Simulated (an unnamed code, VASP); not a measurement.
# BeB3: VASP beside the unnamed code

```
Be B
1.0
     2.91956    0.00000    0.00000
     0.00000    2.91956    0.00000
     0.00000    0.00000    2.91956
Be B
1 3
Direct
  0.00000 0.00000 0.00000
  0.50000 0.50000 0.00000
  0.00000 0.50000 0.50000
  0.50000 0.00000 0.50000
```

Change from the starting cell: species swapped into the Ti3Cu type (P4/mmm, No. 123).

Alike in both runs: functional PBE; k mesh 16 × 16 × 16; occupations gaussian, width 0.1 eV; no spin polarisation.

The unnamed code relaxed the structure, and its values are those at the end. VASP's run is a single point on that final structure, the one shown.

|  | VASP | unnamed code |
| --- | --- | --- |
| version | VASP 6.6.1 | unnamed code |
| potentials or method | VASP PAW PBE potentials, release 64 (Be, B) | scalar-relativistic, plane waves, PAW |
| plane-wave cutoff (eV) | 520 | 420 |
| valence electrons in the cell | 11 | 11 |

VASP gave:

| Item | Value |
| --- | --- |
| gap on the k mesh at the Fermi level (eV) | none |
| pressure (GPa) | 0.1 |

Q: What did the unnamed code give for the same quantities?

A: gap on the k mesh at the Fermi level (eV): none; pressure (GPa): 0.0.

A gap of «none» marks a metal or a gap that the smearing closes.

Time and hardware:

- unnamed code: 5.4 s of wall time on 1 thread of an Intel Xeon 6975P-C (Granite Rapids), started by `dft run input.yaml --threads 1 --pin off --max-ram 2048MiB --backend cpu --events-out ev --progress --plain --runs-dir out`.

Each time is that of a single run on a host shared with other jobs, which can slow it. The unnamed code's time covers its whole relaxation, of 4 steps. The unnamed code was a development build.
